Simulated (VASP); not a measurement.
MgTe (zinc blende): the formation energy from VASP (plane waves, PAW) at several levels of theory. The references are the elements' solids at the same level; no temperature or zero-point terms are added.   Spin-orbit coupling is left out, which shifts such energies by up to tenths of an eV for the heavy elements here.

```json
[
 {"level": "LDA", "formation energy (eV/atom)": "-0.848"},
 {"level": "PBE", "formation energy (eV/atom)": "-0.878"},
 {"level": "PBEsol", "formation energy (eV/atom)": "-0.823"}
]
```

The cell of the LDA run:

```cif
data_MgTe
_chemical_formula_sum 'Mg1 Te1'
_space_group_name_H-M_alt 'P 1'
_space_group_IT_number 1
_cell_length_a 4.50215
_cell_length_b 4.50215
_cell_length_c 4.50215
_cell_angle_alpha 60.000
_cell_angle_beta 60.000
_cell_angle_gamma 60.000
loop_
_space_group_symop_operation_xyz
  'x, y, z'
loop_
_atom_site_label
_atom_site_type_symbol
_atom_site_fract_x
_atom_site_fract_y
_atom_site_fract_z
_atom_site_occupancy
Mg1 Mg 0.00000 0.00000 0.00000 1
Te1 Te 0.25000 0.25000 0.25000 1
```

Only levels that ran to the end are used. Left out are those held back, those with too coarse a band path, GW runs whose mesh misses a band edge, hybrids' fits of cells that aren't cubic and levels without matching references; a question may draw on a part of the rest.
